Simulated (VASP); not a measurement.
# VASP 6.6.1 run: SrHfO$_{3}$

INCAR

```
GGA = PS
LREAL = .FALSE.
ENCUT = 520
MAGMOM = 1 -1 1 1 1
ISMEAR = 0
LCHARG = .FALSE.
ISIF = 2
LASPH = .TRUE.
NELM = 120
SIGMA = 0.01
IBRION = -1
ISPIN = 2
LWAVE = .FALSE.
NBANDS = 27
PREC = Accurate
NSW = 0
EDIFF = 1E-7
```

KPOINTS

```
KPOINTS created by Atomic Simulation Environment
0
Gamma
4 4 4
0 0 0
```

POSCAR

```
Sr Hf O
 1.0000000000000000
     4.1180616827296888    0.0000000000000000    0.0000000000000000
     0.0000000000000000    4.1180616827296888    0.0000000000000000
     0.0000000000000000    0.0000000000000000    4.1180616827296888
 Sr  Hf  O
   1   1   3
Cartesian
 -0.0000000000000000  0.0000000000000000  0.0000000000000000
  2.0590308413648448  2.0590308413648448  2.0590308413648448
  2.0590308413648448  2.0590308413648448 -0.0000000000000000
  2.0590308413648448 -0.0000000000000000  2.0590308413648448
  0.0000000000000000  2.0590308413648448  2.0590308413648448
```

The recommended PBE PAW datasets give the neutral cell 38 valence electrons.

Command

```
mpirun -np 1 vasp_std
```

Problem. Predict the outcome of this run.

Solution. It converged. Results: pressure -2.7 GPa; magnetic moment of the cell 0.00 μB.

OSZICAR

```
N       E                     dE             d eps       ncg     rms          rms(c)
DAV:   1     0.203621362521E+03    0.20362E+03   -0.20719E+04  1080   0.136E+03
DAV:   2    -0.381549107893E+02   -0.24178E+03   -0.23444E+03  1283   0.323E+02
DAV:   3    -0.496995334918E+02   -0.11545E+02   -0.11480E+02  1409   0.638E+01
DAV:   4    -0.500071101194E+02   -0.30758E+00   -0.30718E+00  1661   0.847E+00
DAV:   5    -0.500104281587E+02   -0.33180E-02   -0.33176E-02  1382   0.830E-01    0.679E+01
DAV:   6    -0.452370368792E+02    0.47734E+01   -0.28699E+01  1263   0.287E+01    0.557E+01
DAV:   7    -0.451398855021E+02    0.97151E-01   -0.17663E+00  1331   0.785E+00    0.334E+01
DAV:   8    -0.451203148591E+02    0.19571E-01   -0.27181E-01  1331   0.395E+00    0.774E+00
DAV:   9    -0.451069486310E+02    0.13366E-01   -0.61127E-02  1452   0.150E+00    0.146E+00
DAV:  10    -0.451051787286E+02    0.17699E-02   -0.58044E-03  1426   0.491E-01    0.715E-01
DAV:  11    -0.451051358214E+02    0.42907E-04   -0.11001E-03  1354   0.209E-01    0.212E-01
DAV:  12    -0.451051657839E+02   -0.29962E-04   -0.99779E-05  1417   0.611E-02    0.519E-02
DAV:  13    -0.451051722631E+02   -0.64793E-05   -0.17468E-05  1649   0.247E-02    0.243E-02
DAV:  14    -0.451051758951E+02   -0.36320E-05   -0.44369E-06  1692   0.131E-02    0.218E-02
DAV:  15    -0.451051768651E+02   -0.96998E-06   -0.13091E-06  1606   0.681E-03    0.752E-03
DAV:  16    -0.451051769497E+02   -0.84612E-07   -0.16580E-07  1231   0.270E-03
   1 F= -.45105177E+02 E0= -.45105177E+02  d E =-.381174E-36  mag=     0.0000
```

On sound settings PBEsol gives a gap of 3.66 eV on its mesh and a pressure of -2.8 GPa for the intended cell.

Cost: the VASP run behind this (5 atoms in its input) needed 42 s (wall time) on one MPI rank of Intel Xeon Platinum 8488C. The host was shared with other jobs.
